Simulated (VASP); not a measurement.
Data:

```yaml
crystal:
  lattice:
    - [0.00000, 1.12905, 1.12905]
    - [1.12905, 0.00000, 1.12905]
    - [1.12905, 1.12905, 0.00000]
  atoms:
    - { symbol: H, position: [0.00000, 0.00000, 0.00000] }
```

Computed with r2SCAN meta-GGA, VASP's PBE PAW potentials (set 64) (plane waves; VASP). Numerical set-up: 400 eV cut-off, 31×31×31 Γ-centred mesh, tetrahedra with Blöchl corrections, potentials H.

Problem. Tabulate the total density of states (states/eV per cell) against energy (eV; zero at the valence-band maximum or, without a gap, the Fermi level).

Solution. 
```json
[
 {"E (eV)": "-9.98", "DOS (states/eV)": "0.05"},
 {"E (eV)": "-9.74", "DOS (states/eV)": "0.05"},
 {"E (eV)": "-9.50", "DOS (states/eV)": "0.06"},
 {"E (eV)": "-9.26", "DOS (states/eV)": "0.06"},
 {"E (eV)": "-9.02", "DOS (states/eV)": "0.06"},
 {"E (eV)": "-8.90", "DOS (states/eV)": "0.06"},
 {"E (eV)": "-8.66", "DOS (states/eV)": "0.06"},
 {"E (eV)": "-8.42", "DOS (states/eV)": "0.06"},
 {"E (eV)": "-8.18", "DOS (states/eV)": "0.06"},
 {"E (eV)": "-7.94", "DOS (states/eV)": "0.06"},
 {"E (eV)": "-7.70", "DOS (states/eV)": "0.06"},
 {"E (eV)": "-7.46", "DOS (states/eV)": "0.06"},
 {"E (eV)": "-7.22", "DOS (states/eV)": "0.06"},
 {"E (eV)": "-6.98", "DOS (states/eV)": "0.06"},
 {"E (eV)": "-6.74", "DOS (states/eV)": "0.06"},
 {"E (eV)": "-6.62", "DOS (states/eV)": "0.07"},
 {"E (eV)": "-6.38", "DOS (states/eV)": "0.07"},
 {"E (eV)": "-6.14", "DOS (states/eV)": "0.07"},
 {"E (eV)": "-5.90", "DOS (states/eV)": "0.07"},
 {"E (eV)": "-5.66", "DOS (states/eV)": "0.07"},
 {"E (eV)": "-5.42", "DOS (states/eV)": "0.07"},
 {"E (eV)": "-5.18", "DOS (states/eV)": "0.07"},
 {"E (eV)": "-4.94", "DOS (states/eV)": "0.07"},
 {"E (eV)": "-4.70", "DOS (states/eV)": "0.07"},
 {"E (eV)": "-4.46", "DOS (states/eV)": "0.07"},
 {"E (eV)": "-4.34", "DOS (states/eV)": "0.07"},
 {"E (eV)": "-4.10", "DOS (states/eV)": "0.07"},
 {"E (eV)": "-3.86", "DOS (states/eV)": "0.07"},
 {"E (eV)": "-3.62", "DOS (states/eV)": "0.08"},
 {"E (eV)": "-3.38", "DOS (states/eV)": "0.08"},
 {"E (eV)": "-3.14", "DOS (states/eV)": "0.08"},
 {"E (eV)": "-2.90", "DOS (states/eV)": "0.08"},
 {"E (eV)": "-2.66", "DOS (states/eV)": "0.08"},
 {"E (eV)": "-2.42", "DOS (states/eV)": "0.08"},
 {"E (eV)": "-2.18", "DOS (states/eV)": "0.08"},
 {"E (eV)": "-2.06", "DOS (states/eV)": "0.08"},
 {"E (eV)": "-1.82", "DOS (states/eV)": "0.08"},
 {"E (eV)": "-1.58", "DOS (states/eV)": "0.08"},
 {"E (eV)": "-1.34", "DOS (states/eV)": "0.09"},
 {"E (eV)": "-1.10", "DOS (states/eV)": "0.09"},
 {"E (eV)": "-0.86", "DOS (states/eV)": "0.09"},
 {"E (eV)": "-0.62", "DOS (states/eV)": "0.09"},
 {"E (eV)": "-0.38", "DOS (states/eV)": "0.09"},
 {"E (eV)": "-0.14", "DOS (states/eV)": "0.09"},
 {"E (eV)": "0.10", "DOS (states/eV)": "0.10"},
 {"E (eV)": "0.22", "DOS (states/eV)": "0.10"},
 {"E (eV)": "0.46", "DOS (states/eV)": "0.10"},
 {"E (eV)": "0.70", "DOS (states/eV)": "0.10"},
 {"E (eV)": "0.94", "DOS (states/eV)": "0.11"},
 {"E (eV)": "1.18", "DOS (states/eV)": "0.12"},
 {"E (eV)": "1.42", "DOS (states/eV)": "0.12"},
 {"E (eV)": "1.66", "DOS (states/eV)": "0.12"},
 {"E (eV)": "1.90", "DOS (states/eV)": "0.11"},
 {"E (eV)": "2.14", "DOS (states/eV)": "0.11"},
 {"E (eV)": "2.38", "DOS (states/eV)": "0.11"},
 {"E (eV)": "2.50", "DOS (states/eV)": "0.11"},
 {"E (eV)": "2.74", "DOS (states/eV)": "0.11"},
 {"E (eV)": "2.98", "DOS (states/eV)": "0.11"},
 {"E (eV)": "3.22", "DOS (states/eV)": "0.11"},
 {"E (eV)": "3.46", "DOS (states/eV)": "0.10"}
]
```
Within 2 eV below the Fermi level the largest weight inside VASP's projection spheres is H s.

This is a hypothetical atomic metal, not ordinary solid hydrogen, which is an insulator made of H₂ molecules. The starting cell comes from an H entry (Fm-3m) of the Crystallography Open Database with a single H atom per lattice point. Without molecules it collapsed on relaxation, which changed the volume by -91 %.
